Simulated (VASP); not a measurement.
Calculation: LDA (Ceperley-Alder, Perdew-Zunger), VASP's LDA PAW potentials (set 64) (plane waves; VASP).

VASP ran on this input.

### KPOINTS
```
Automatic mesh
0
Gamma
9 9 9
0 0 0
```

### INCAR
```
ENCUT = 500
LMAXMIX = 4   # l cut-off of mixed one-centre charges
EDIFFG = -0.02   # ionic stop
NELM = 100   # most electronic steps
PSTRESS = 300
PREC = Accurate
LWAVE = .False.
IBRION = 2   # conjugate gradients
ISIF = 3
LASPH = .True.   # aspherical one-centre terms
SYSTEM = PbS
LCHARG = .False.
EDIFF = 1E-6
SIGMA = 0.05   # width (eV)
LREAL = .False.   # projection in real space or not
NSW = 40
ISMEAR = 0   # Gaussian
ALGO = Normal   # blocked Davidson
```

POSCAR:
```
PbS
1.0
  0.0000000000   2.6754442238   2.6754442238
  2.6754442238   0.0000000000   2.6754442238
  2.6754442238   2.6754442238   0.0000000000
Pb S
1 1
Cart
  0.0000000000   2.6754442238   2.6754442238
  2.6754442238   2.6754442238   2.6754442238
```

POTCAR, in this order: Pb_d S (LDA.64 set). Program: vasp_std.

Output of the run:

OSZICAR:
```
       N       E                     dE             d eps       ncg     rms          rms(c)
DAV:   1     0.157808491819E+03    0.15781E+03   -0.10069E+04   992   0.161E+03
DAV:   2     0.190477489710E+01   -0.15590E+03   -0.15222E+03  1052   0.380E+02
DAV:   3    -0.920005852323E+01   -0.11105E+02   -0.11041E+02  1324   0.103E+02
DAV:   4    -0.944182011306E+01   -0.24176E+00   -0.24167E+00  1076   0.165E+01
DAV:   5    -0.945131896718E+01   -0.94989E-02   -0.94986E-02  1456   0.332E+00    0.926E+00
DAV:   6    -0.914253045143E+01    0.30879E+00   -0.73169E-01  1426   0.100E+01    0.597E+00
DAV:   7    -0.912620014835E+01    0.16330E-01   -0.15973E-01  1280   0.281E+00    0.212E+00
DAV:   8    -0.912295064220E+01    0.32495E-02   -0.19077E-02  1324   0.187E+00    0.404E-01
DAV:   9    -0.912270137155E+01    0.24927E-03   -0.14802E-03  1272   0.488E-01    0.123E-01
DAV:  10    -0.912271341628E+01   -0.12045E-04   -0.21828E-04  1232   0.188E-01    0.378E-02
DAV:  11    -0.912270938041E+01    0.40359E-05   -0.29245E-05  1456   0.707E-02    0.142E-02
DAV:  12    -0.912270977085E+01   -0.39044E-06   -0.18876E-06   900   0.137E-02
   1 F= -.19509064E+01 E0= -.19509064E+01  d E =-.195091E+01
```

**OUTCAR**
```
------------------------ aborting loop because EDIFF is reached ----------------------------------------
  FORCE on cell =-STRESS in cart. coord.  units (eV):
  Direction    XX          YY          ZZ          XY          YZ          ZX
  --------------------------------------------------------------------------------------
  Total        7.2079899      7.2079899      7.2079899     -0.0000000      0.0000000     -0.0000000
  in kB      301.5137016    301.5137016    301.5137016     -0.0000000      0.0000000     -0.0000000
  external PRESSURE =       1.5137016 kB  Pullay stress =     300.0000000 kB
  volume of cell :       38.30
      direct lattice vectors                 reciprocal lattice vectors
     0.000000000  2.675444224  2.675444224    -0.186884853  0.186884853  0.186884853
     2.675444224  0.000000000  2.675444224     0.186884853 -0.186884853  0.186884853
     2.675444224  2.675444224  0.000000000     0.186884853  0.186884853 -0.186884853
  FREE ENERGIE OF THE ION-ELECTRON SYSTEM (eV)
  ---------------------------------------------------
  free  energy   TOTEN  =        -9.1227097709 eV

  energy  without entropy=       -9.1227097707  energy(sigma->0) =       -9.12270977
  enthalpy is  TOTEN    =        -1.9509064267 eV   P V=        7.1718033442

 reached required accuracy - stopping structural energy minimisation
```
(Selected blocks of OUTCAR.)

The compound is PbS in the rock salt structure. It was relaxed first under an external pressure of 30 GPa.
